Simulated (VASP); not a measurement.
A run of VASP 6.6.1 is set up as follows.

The input INCAR:

```
SYSTEM = Li3BN2
PREC = Accurate ; ENCUT = 520
EDIFF = 1E-6 ; ISMEAR = 1
SIGMA = 0.15 ; LREAL = .FALSE.
LASPH = .TRUE. ; NELM = 100
ALGO = Normal ; ISIF = 2
LWAVE = .FALSE. ; LCHARG = .FALSE.
GGA = PE ; NBANDS = 34
```

File KPOINTS:

```
Automatic mesh
0
G
  3 3 1
  0 0 0
```

File POSCAR:

```
Li3BN2
1.0
   -4.6668600000      0.0000000000      0.0000000000
    0.0527720000      4.7579500000      0.0000000000
    0.0000000000      0.0000000000    -15.0083460000
N B Li
4 2 6
Direct
    0.7842353671      0.7745142341      0.6928264447
    0.2842300325      0.6973730283      0.8784309077
    0.2136169594      0.1776973276      0.7011959879
    0.6894747667      0.2865574460      0.8701745016
    0.0316515180      0.9738725712      0.6821233332
    0.5084520147      0.4814365430      0.8787208131
    0.9843264272      0.9825595057      0.8420388896
    0.4929743220      0.5240874746      0.6531264005
    0.4640287758      0.0286957618      0.9555316755
    0.5033731751      0.9787223489      0.7745848210
    0.9594152666      0.5340281003      0.9602613772
    0.9749622970      0.4927905926      0.7683076470
```

Potentials or basis: VASP PAW PBE potentials, release 64 (N, B, Li_sv).

Run with:

```console
$ cat potpaw_PBE.64/N/POTCAR potpaw_PBE.64/B/POTCAR potpaw_PBE.64/Li_sv/POTCAR > POTCAR
$ mpirun -np 1 vasp_std > vasp.out
```

Question: Estimate the band gap on the k mesh.

Answer: None (metal or under the smearing width).

Question: What does it give for the largest force?

Answer: 7.538 eV/Å.

Forces on the atoms (eV/Å):
```
N   -3.259  2.265  0.079
N   -2.005 -1.660 -1.164
N   -0.795  0.998 -0.069
N   -3.158 -3.090 -0.858
B    4.188 -2.474 -1.066
B    5.470  5.183  0.177
Li  -0.220  0.163  0.703
Li   0.302 -0.501 -0.180
Li  -0.007 -0.326  0.754
Li   0.084  0.071  0.473
Li  -0.318 -0.226  0.887
Li  -0.282 -0.403  0.264
```

Caveat: the k mesh is coarse (spacing up to 0.45 Å⁻¹), so the values aren't converged.

Timing: the PBE single point behind this (12 atoms in its input) needed 71 s (wall time) on one MPI rank of AMD EPYC 9R45 (Zen 5). The host was shared, so the time is rough.
